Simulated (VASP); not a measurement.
# LaN (Pm-3m) in VASP: further runs, part 2 of 2

VASP 6.6.1.

**4. Single point, PBE**

This run uses another cell than the first one, of 15.95 Å³/atom.

Input file INCAR:

```
ALGO = Normal
EDIFF = 1E-6
ENCUT = 600
GGA = PE
GGA_COMPAT = False
ISIF = 2
ISMEAR = -1
LASPH = True
LCHARG = False
LMAXMIX = 6
LREAL = False
LWAVE = False
NBANDS = 15
NELM = 200
PREC = Accurate
SIGMA = 0.02
```

Input file KPOINTS:

```
k-points
0
Gamma
  8 8 8
```

Input file POSCAR:

```
LaN
1.0
    3.1713107258      0.0000000000      0.0000000000
    0.0000000000      3.1713107258      0.0000000000
    0.0000000000      0.0000000000      3.1713107258
La N
1 1
Direct
    0.0000000000      0.0000000000      0.0000000000
    0.5000000000      0.5000000000      0.5000000000
```

Potentials or basis: VASP PAW PBE potentials, release 64 (La, N).

On the command line:

```
> cat potpaw_PBE.64/La/POTCAR potpaw_PBE.64/N/POTCAR > POTCAR
> mpirun -np 1 vasp_std > vasp.out
```

OUTCAR:

```text
EDIFF = 1E-6
   ENCUT = 600
   GGA = PE
   ISIF = 2
   ISMEAR = -1
   LASPH = True
   LREAL = False
   NELM = 200
   PREC = Accurate

 ion  position               nearest neighbor table
   1  0.000  0.000  0.000-
   2  0.500  0.500  0.500-

  LATTYP: Found a simple cubic cell.
 ALAT       =     3.1713107258

  Lattice vectors:

 A1 = (   3.1713107258,   0.0000000000,   0.0000000000)
 A2 = (   0.0000000000,   3.1713107258,   0.0000000000)
 A3 = (   0.0000000000,   0.0000000000,   3.1713107258)

Analysis of symmetry for initial positions (statically):
=====================================================================
 Subroutine PRICEL returns:
 Original cell was already a primitive cell.

 Routine SETGRP: Setting up the symmetry group for a
 simple cubic supercell.

 Subroutine GETGRP returns: Found 48 space group operations
 (whereof 48 operations were pure point group operations)
 out of a pool of 48 trial point group operations.

The static configuration has the point symmetry O_h .

Analysis of symmetry for dynamics (positions and initial velocities):
=====================================================================
 Subroutine PRICEL returns:
 Original cell was already a primitive cell.

 Routine SETGRP: Setting up the symmetry group for a
 simple cubic supercell.

 Subroutine GETGRP returns: Found 48 space group operations
 (whereof 48 operations were pure point group operations)
 out of a pool of 48 trial point group operations.

The dynamic configuration has the point symmetry O_h .

 Subroutine INISYM returns: Found 48 space group operations
 (whereof 48 operations are pure point group operations),
 and found     1 'primitive' translations

----------------------------------------------------------------------------------------

                                     Primitive cell

[... 112 lines left out ...]
  Fermi-wavevector in a.u.,A,eV,Ry     =   1.300797  2.458149 23.022031  1.692072
  Thomas-Fermi vector in A             =   2.431972
   LORBIT       =      0    0 simple, 1 ext, 2 COOP (PROOUT), +10 PAW based schemes
   GGA     = PE    functional components
   LHFCALC =     F    Hartree Fock is set to
   AEXX    =    0.0000 exact exchange contribution
   IVDW    =     0    specifies the selected vdW correction
   LEPSILON=     F    determine dielectric tensor
   LRPA    =     F    only Hartree local field effects (RPA)
 non-spin polarized calculation
  energy-cutoff  :      600.00
  volume of cell :       31.89
 maximum number of plane-waves:      1080
 NGX is ok and might be reduce to    28
   NGX = 13   NGY = 13   NGZ = 13

 number of electron      15.9999999 magnetization

 Free energy of the ion-electron system (eV)
  ---------------------------------------------------
  ext. energy  EPLUGINS =         0.00000000
  ---------------------------------------------------
  free energy    TOTEN  =       -14.67520539 eV

  energy without entropy =      -14.67473699  energy(sigma->0) =      -14.67497119

 E-fermi :  10.0011     XC(G=0): -11.5347

 val. band max:        9.9270980343   @ k =   0.1250   0.1250   0.0000
 cond. band min:      10.0422469124   @ k =   0.1250   0.0000   0.0000
 fundamental gap:      0.1151488781
 Fermi energy:        10.0010747720

 k-point     1 :       0.0000    0.0000    0.0000
  band No.  band energies     occupation
      1     -22.2138      2.00000
      2      -4.5588      2.00000
      3      -4.5588      2.00000
      4      -4.5588      2.00000
      5      -2.3638      2.00000
      6       9.4599      2.00000
      7       9.4599      2.00000
      8      10.2023      0.00009
      9      10.2023      0.00009
     10      10.2023      0.00009
     11      13.2184      0.00000
     12      13.2184      0.00000
     13      13.2184      0.00000
     14      13.8460      0.00000
[... 401 lines left out ...]
      2      -6.9421      2.00000
      3      -6.4449      2.00000
      4      -4.3707      2.00000
      5      -1.8117      2.00000
      6       7.9938      2.00000
      7       8.2889      2.00000
      8       9.4014      2.00000
      9      12.3895      0.00000
     10      13.1484      0.00000
     11      13.1507      0.00000
     12      13.5074      0.00000
     13      13.7210      0.00000
     14      13.8226      0.00000
     15      13.8783      0.00000

 [... further k-points ...]
[... 5 lines left out ...]
  --------------------------------------------------------------------------------------
  -------------------------------------------------------------------------------------
  Total       -0.0562807     -0.0562807     -0.0562807      0.0000000      0.0000000      0.0000000
  in kB       -2.8271790     -2.8271790     -2.8271790      0.0000000      0.0000000      0.0000000
  external PRESSURE =      -2.8271790 kB  Pullay stress =       0.0000000 kB

 VOLUME and BASIS-vectors are now :
 -----------------------------------------------------------------------------
  energy-cutoff  :      600.00
  volume of cell :       31.89
      direct lattice vectors                 reciprocal lattice vectors
     3.171310726  0.000000000  0.000000000     0.315327032  0.000000000  0.000000000
     0.000000000  3.171310726  0.000000000     0.000000000  0.315327032  0.000000000
     0.000000000  0.000000000  3.171310726     0.000000000  0.000000000  0.315327032

 POSITION                                       TOTAL-FORCE (eV/Angst)
 -----------------------------------------------------------------------------------
      0.00000      0.00000      0.00000         0.000000      0.000000      0.000000
      1.58566      1.58566      1.58566         0.000000      0.000000      0.000000
 -----------------------------------------------------------------------------------
    total drift:                                0.000000      0.000000      0.000000

  FREE ENERGIE OF THE ION-ELECTRON SYSTEM (eV)
  ---------------------------------------------------
  free  energy   TOTEN  =       -14.6752053908 eV

  energy  without entropy=      -14.6747369889  energy(sigma->0) =      -14.67497119
```

stdout:

```text
POSCAR found type information on POSCAR LaN
 POSCAR found :  2 types and       2 ions
 scaLAPACK will be used
 LDA part: xc-table for (Slater+PW92), standard interpolation
 POSCAR, INCAR and KPOINTS ok, starting setup
 FFT: planning ... GRIDC
 FFT: planning ... GRID_SOFT
 FFT: planning ... GRID
 WAVECAR not read
 entering main loop
```

It took 14 s on 1 thread of Intel Xeon 6975P-C (Granite Rapids), shared host; peak memory 0.18 GiB.

Results:

- Free energy: -14.6752 eV
- Pressure: -0.3 GPa
- Band gap on the k mesh: zero (bands 8 and 9 overlap by 0.29 eV)

Caveat: spin-orbit coupling is left out, which moves the levels of the heavy elements.

**5. Summary**

| level | potentials or basis | cell | gap on the mesh (eV) | pressure (GPa) |
| --- | --- | --- | --- | --- |
| PBEsol | VASP PAW PBE potentials, release 64 (La, N) | a = 3.124 Å, 2 atoms | none | -0.2 |
| LDA | VASP PAW LDA potentials, release 64 (La, N) | a = 3.099 Å, 2 atoms | none | -0.1 |
| PBE | VASP PAW PBE potentials, release 64 (La, N) | a = 3.171 Å, 2 atoms | none | -0.3 |

Alike in all rows: task single point; no spin polarisation; k mesh 8 × 8 × 8; cutoff (eV) 600; smearing fermi-dirac 0.02 eV.

Caveats: spin-orbit coupling is left out, which moves the levels of the heavy elements; the PAW data sets were made with another functional, which shifts forces and pressure a little (at least some runs).

Total energies depend on the potentials used, so only differences within one code and one set of settings carry meaning.
